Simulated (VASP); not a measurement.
OSZICAR of a VASP run on Cd (hcp):

OSZICAR:
```
       N       E                     dE             d eps       ncg     rms          rms(c)
DAV:   1     0.165273501302E+03    0.16527E+03   -0.12609E+04  2688   0.141E+03
DAV:   2     0.913462082925E+01   -0.15614E+03   -0.15300E+03  2752   0.352E+02
DAV:   3     0.525323782575E+01   -0.38814E+01   -0.38788E+01  3368   0.639E+01
DAV:   4     0.524739830206E+01   -0.58395E-02   -0.58513E-02  3024   0.238E+00
DAV:   5     0.524737416735E+01   -0.24135E-04   -0.24145E-04  3416   0.132E-01    0.150E+00
DAV:   6     0.528684005369E+01    0.39466E-01   -0.10986E-01  2792   0.348E+00    0.138E+00
DAV:   7     0.529115917978E+01    0.43191E-02   -0.62377E-03  2904   0.574E-01    0.821E-01
DAV:   8     0.529233200409E+01    0.11728E-02   -0.15450E-03  2864   0.384E-01    0.197E-02
DAV:   9     0.529234057223E+01    0.85681E-05   -0.32692E-05  3368   0.457E-02    0.131E-02
DAV:  10     0.529231589797E+01   -0.24674E-04   -0.21264E-05  2800   0.393E-02    0.438E-03
DAV:  11     0.529231871553E+01    0.28176E-05   -0.21174E-07  2648   0.413E-03    0.736E-04
DAV:  12     0.529231826850E+01   -0.44703E-06   -0.69993E-07  2256   0.744E-03    0.263E-04
DAV:  13     0.529231812853E+01   -0.13997E-06   -0.12103E-08  1568   0.129E-03    0.829E-05
DAV:  14     0.529231808402E+01   -0.44507E-07   -0.83373E-09  1424   0.930E-04
   1 F= 0.52923181E+01 E0= 0.52923181E+01  d E =0.000000E+00
```

Which electronic solver shows in the log?

It is blocked Davidson (ALGO = Normal, or the opening steps of other solvers). The INCAR had ALGO = Normal.

Can the final energy be trusted as converged?

The run converged. It stopped with EDIFF = 1E-7, NELM = 100 (vdW-DF2, plane waves, VASP's PBE PAW potentials (set 64)).

The crystal is Cd in the hcp structure. It was relaxed first, which changed the volume by +44 % from a starting cell close to that of real cadmium. The energy is thus converged, but for a strongly over-expanded cell that doesn't describe the real metal.
